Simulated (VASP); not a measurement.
# Au in VASP: electric field gradients with PBE

Aim: the electric field gradients of Au with PBE.

Everything below comes from runs of VASP 6.6.1. Logs are shortened: lines on timing, memory, paths and dates and some standing lists are left out, and cuts for length are marked.

### Step 1. The cell of the first run

The cell holds a slab with vacuum, 5 atoms: a = 2.878 Å, b = 2.878 Å, c = 16.140 Å, α = 90.00°, β = 90.00°, γ = 90.00°.

### Step 2. Electric field gradients, PBE

INCAR reads:

```
SYSTEM = Au
  ALGO = Normal
  EDIFF = 1E-8
  ENCUT = 520
  GGA = PE
  ISIF = 2
  ISMEAR = -1
  LASPH = .True.
  LCHARG = .False.
  LEFG = .True.
  LREAL = .False.
  LWAVE = .False.
  NBANDS = 36
  NELM = 60
  PREC = Accurate
  SIGMA = 0.05
```

KPOINTS reads:

```
k-points
0
Gamma
  16 16 1
  0 0 0
```

POSCAR reads:

```
Au
1.0
    2.8779245994      0.0000000000      0.0000000000
    0.0000000000      2.8779245994      0.0000000000
    0.0000000000      0.0000000000     16.1400000000
Au
5
Direct
    0.0000000000      0.0000000000      0.7580345002
    0.5000000000      0.5000000000      0.6260842630
    0.0000000000      0.0000000000      0.5000000000
    0.5000000000      0.5000000000      0.3739157370
    0.0000000000      0.0000000000      0.2419654998
```

Potentials or basis: VASP PAW PBE potentials, release 64 (Au).

Run with:

```
$ cat potpaw_PBE.64/Au/POTCAR > POTCAR
$ mpirun -np 1 vasp_std > vasp.out
```

OUTCAR:

```text
SYSTEM = Au
   EDIFF = 1E-8
   ENCUT = 520
   GGA = PE
   ISIF = 2
   ISMEAR = -1
   LASPH = .True.
   LREAL = .False.
   NELM = 60
   PREC = Accurate

 ion  position               nearest neighbor table
   1  0.000  0.000  0.758-   2 2.95   2 2.95   2 2.95   2 2.95
   2  0.500  0.500  0.626-   3 2.88   3 2.88   3 2.88   3 2.88   1 2.95   1 2.95   1 2.95   1 2.95

   3  0.000  0.000  0.500-   2 2.88   4 2.88   2 2.88   4 2.88   2 2.88   4 2.88   2 2.88   4 2.88

   4  0.500  0.500  0.374-   3 2.88   3 2.88   3 2.88   3 2.88   5 2.95   5 2.95   5 2.95   5 2.95

   5  0.000  0.000  0.242-   4 2.95   4 2.95   4 2.95   4 2.95

  LATTYP: Found a simple tetragonal cell.
 ALAT       =     2.8779245994
 C/A-ratio  =     5.6082080828

  Lattice vectors:

 A1 = (   2.8779245994,   0.0000000000,   0.0000000000)
 A2 = (   0.0000000000,   2.8779245994,   0.0000000000)
 A3 = (   0.0000000000,   0.0000000000,  16.1400000000)

Analysis of symmetry for initial positions (statically):
=====================================================================
 Subroutine PRICEL returns:
 Original cell was already a primitive cell.

 Routine SETGRP: Setting up the symmetry group for a
 simple tetragonal supercell.

 Subroutine GETGRP returns: Found 16 space group operations
 (whereof 16 operations were pure point group operations)
 out of a pool of 16 trial point group operations.

The static configuration has the point symmetry D_4h.

Analysis of symmetry for dynamics (positions and initial velocities):
=====================================================================
 Subroutine PRICEL returns:
 Original cell was already a primitive cell.

 Routine SETGRP: Setting up the symmetry group for a
 simple tetragonal supercell.

 Subroutine GETGRP returns: Found 16 space group operations
 (whereof 16 operations were pure point group operations)
 out of a pool of 16 trial point group operations.

The dynamic configuration has the point symmetry D_4h.

 Subroutine INISYM returns: Found 16 space group operations
 (whereof 16 operations are pure point group operations),
 and found     1 'primitive' translations

----------------------------------------------------------------------------------------

                                     Primitive cell

  volume of cell :     133.6787

  direct lattice vectors                    reciprocal lattice vectors
     2.877924599  0.000000000  0.000000000     0.347472620  0.000000000  0.000000000
     0.000000000  2.877924599  0.000000000     0.000000000  0.347472620  0.000000000
     0.000000000  0.000000000 16.140000000     0.000000000  0.000000000  0.061957869

  length of vectors
     2.877924599  2.877924599 16.140000000     0.347472620  0.347472620  0.061957869

  position of ions in fractional coordinates (direct lattice)
     0.000000000  0.000000000  0.758034500
     0.500000000  0.500000000  0.626084263
     0.000000000  0.000000000  0.500000000
     0.500000000  0.500000000  0.373915737
     0.000000000  0.000000000  0.241965500

  ion indices of the primitive-cell ions
   primitive index   ion index
                 1           1
                 2           2
                 3           3
                 4           4
                 5           5

----------------------------------------------------------------------------------------

 KPOINTS: k-points

Automatic generation of k-mesh.
 Grid dimensions read from file:
 generate k-points for:   16   16    1

 Generating k-lattice:

  Cartesian coordinates                     Fractional coordinates (reciprocal lattice)
[... 46 lines left out ...]
   dimension x,y,z NGXF=    48 NGYF=   48 NGZF=  240
   ions per type =               5
   NGX,Y,Z   is equivalent  to a cutoff of  13.86, 13.86, 12.36 a.u.
   NGXF,Y,Z  is equivalent  to a cutoff of  27.73, 27.73, 24.72 a.u.
 SYSTEM =  Au
   PREC   = accura    normal or accurate (medium, high low for compatibility)
   ISTART =      0    job   : 0-new  1-cont  2-samecut
   ICHARG =      2    charge: 1-file 2-atom 10-const
   ISPIN  =      1    spin polarized calculation?
   LNONCOLLINEAR =      F non collinear calculations
   LSORBIT =      F    spin-orbit coupling
   LASPH  =      T    aspherical Exc in radial PAW
   ENCUT  =  520.0 eV  38.22 Ry    6.18 a.u.   5.35  5.35 30.01*2*pi/ulx,y,z
   NELM   =     60;   NELMIN=  2; NELMDL= -5     # of ELM steps
   EDIFF  = 0.1E-07   stopping-criterion for ELM
   LREAL  =      F    real-space projection
   EDIFFG = 0.1E-06   stopping-criterion for IOM
   NSW    =      0    number of steps for IOM
   IBRION =     -1    ionic relax: 0-MD 1-quasi-New 2-CG
   NFREE  =      0    steps in history (QN), initial steepest desc. (CG)
   ISIF   =      2    stress and relaxation
   ISYM   =      2    0-nonsym 1-usesym 2-fastsym
   POTIM  = 0.5000    time-step for ionic-motion
   TEBEG  =    0.0;   TEEND  =   0.0 temperature during run
   PSTRESS=    0.0 pullay stress
   NELECT =      55.0000    total number of electrons
   NUPDOWN=      -1.0000    fix difference up-down
   EMIN   =  10.00;   EMAX   =-10.00  energy-range for DOS
   EFERMI =   0.00;   METHOD = LEGACY
   ISMEAR =    -1;   SIGMA  =   0.05  broadening in eV -4-tet -1-fermi 0-gaus
   EFERMI_NEDOS =   21; number of points for ismear=-14 and -15
   IALGO  =     38    algorithm
   IMIX   =      4    mixing-type and parameters
     AMIX     =   0.40;   BMIX     =  1.00
     AMIX_MAG =   1.60;   BMIX_MAG =  1.00
  volume/ion in A,a.u.               =      26.74       180.42
  Fermi-wavevector in a.u.,A,eV,Ry     =   1.217610  2.300950 20.171652  1.482575
  Thomas-Fermi vector in A             =   2.352925
   LORBIT       =      0    0 simple, 1 ext, 2 COOP (PROOUT), +10 PAW based schemes
   GGA     = PE    functional components
   LHFCALC =     F    Hartree Fock is set to
   AEXX    =    0.0000 exact exchange contribution
   IVDW    =     0    specifies the selected vdW correction
   LEPSILON=     F    determine dielectric tensor
   LRPA    =     F    only Hartree local field effects (RPA)
 non-spin polarized calculation
  energy-cutoff  :      520.00
  volume of cell :      133.68
 maximum number of plane-waves:      3637
 NGX is ok and might be reduce to    24
   NGX = 11   NGY = 11   NGZ = 61

 number of electron      55.0000009 magnetization

 Free energy of the ion-electron system (eV)
  ---------------------------------------------------
  ext. energy  EPLUGINS =         0.00000000
  ---------------------------------------------------
  free energy    TOTEN  =       -15.18188768 eV

  energy without entropy =      -15.16884005  energy(sigma->0) =      -15.17536387

 E-fermi :   4.0889     XC(G=0):  -9.1154

 val. band max:        4.0783793911   @ k =   0.2500   0.1250   0.0000
 cond. band min:       4.1433016756   @ k =   0.0625   0.0000   0.0000
 fundamental gap:      0.0649222845
 Fermi energy:         4.0888780070

 k-point     1 :       0.0000    0.0000    0.0000
  band No.  band energies     occupation
      1      -5.2875      2.00000
      2      -4.0169      2.00000
      3      -2.9500      2.00000
      4      -2.4627      2.00000
      5      -2.4081      2.00000
      6      -2.1910      2.00000
[... 925 lines left out ...]
     35      10.6534      0.00000
     36      12.4667      0.00000

 [... further k-points ...]

------------------------ aborting loop because EDIFF is reached ----------------------------------------

  FORCE on cell =-STRESS in cart. coord.  units (eV):
  Direction    XX          YY          ZZ          XY          YZ          ZX
  --------------------------------------------------------------------------------------
  -------------------------------------------------------------------------------------
  Total        0.5258035      0.5258035      2.0664795      0.0000000      0.0000000      0.0000000
  in kB        6.3019024      6.3019024     24.7673383      0.0000000      0.0000000      0.0000000
  external PRESSURE =      12.4570477 kB  Pullay stress =       0.0000000 kB

 VOLUME and BASIS-vectors are now :
 -----------------------------------------------------------------------------
  energy-cutoff  :      520.00
  volume of cell :      133.68
      direct lattice vectors                 reciprocal lattice vectors
     2.877924599  0.000000000  0.000000000     0.347472620  0.000000000  0.000000000
     0.000000000  2.877924599  0.000000000     0.000000000  0.347472620  0.000000000
     0.000000000  0.000000000 16.140000000     0.000000000  0.000000000  0.061957869

 POSITION                                       TOTAL-FORCE (eV/Angst)
 -----------------------------------------------------------------------------------
      0.00000      0.00000     12.23468        -0.000000     -0.000000     -0.002372
      1.43896      1.43896     10.10500        -0.000000      0.000000      0.525205
      0.00000      0.00000      8.07000        -0.000000     -0.000000     -0.000000
      1.43896      1.43896      6.03500         0.000000     -0.000000     -0.525205
      0.00000      0.00000      3.90532         0.000000     -0.000000      0.002372
 -----------------------------------------------------------------------------------
    total drift:                                0.000000     -0.000000      0.000000

  FREE ENERGIE OF THE ION-ELECTRON SYSTEM (eV)
  ---------------------------------------------------
  free  energy   TOTEN  =       -15.1818876794 eV

  energy  without entropy=      -15.1688400528  energy(sigma->0) =      -15.17536387

 Electric field gradients (V/A^2)
---------------------------------------------------------------------
 ion       V_xx      V_yy      V_zz      V_xy      V_xz      V_yz
---------------------------------------------------------------------
   1     -72.065   -72.065   144.130    -0.000    -0.000     0.000
   2       6.048     6.048   -12.097    -0.000     0.000     0.000
   3      -1.166    -1.166     2.333    -0.000    -0.000    -0.000
   4       6.048     6.048   -12.097     0.000    -0.000     0.000
   5     -72.065   -72.065   144.130    -0.000    -0.000     0.000
---------------------------------------------------------------------

 Electric field gradients after diagonalization (V/A^2)
 (convention: |V_zz| > |V_xx| > |V_yy|)
----------------------------------------------------------------------
 ion       V_xx      V_yy      V_zz     asymmetry (V_yy - V_xx)/ V_zz
----------------------------------------------------------------------
   1     -72.065   -72.065   144.130       0.000
   2       6.048     6.048   -12.097       0.000
   3      -1.166    -1.166     2.333       0.000
   4       6.048     6.048   -12.097       0.000
   5     -72.065   -72.065   144.130       0.000
----------------------------------------------------------------------

           NMR quadrupolar parameters

 Cq : quadrupolar parameter    Cq=e*Q*V_zz/h
 eta: asymmetry parameters     (V_yy - V_xx)/ V_zz
 Q  : nuclear electric quadrupole moment in mb (millibarn)
----------------------------------------------------------------------
 ion       Cq(MHz)       eta       Q (mb)
----------------------------------------------------------------------
   1       0.349       0.000       1.000
   2      -0.029       0.000       1.000
   3       0.006       0.000       1.000
   4      -0.029       0.000       1.000
   5       0.349       0.000       1.000
----------------------------------------------------------------------
```

Run time: 1.8 min. Hardware: 1 thread of Intel Xeon Platinum 8559C (Emerald Rapids), shared host; peak memory 0.33 GiB.

What came out:

* Free energy: -15.1819 eV
* Largest force: 0.525 eV/Å

Forces in eV/Å, atoms in the order of the input:
```
Au   0.000  0.000 -0.002
Au   0.000  0.000  0.525
Au   0.000  0.000  0.000
Au   0.000  0.000 -0.525
Au   0.000  0.000  0.002
```

Electric field gradients, principal values (V/Å²):
| atom | least | middle | greatest (by size) |
| --- | --- | --- | --- |
| 1 Au | -72.065 | -72.065 | 144.130 |
| 2 Au | 6.048 | 6.048 | -12.097 |
| 3 Au | -1.166 | -1.166 | 2.333 |
| 4 Au | 6.048 | 6.048 | -12.097 |
| 5 Au | -72.065 | -72.065 | 144.130 |

Caveat: without QUAD_EFG the Cq values of the log hold for a quadrupole moment of 1 mb, not for the nuclei; spin-orbit coupling is left out, which moves the levels of the heavy elements.
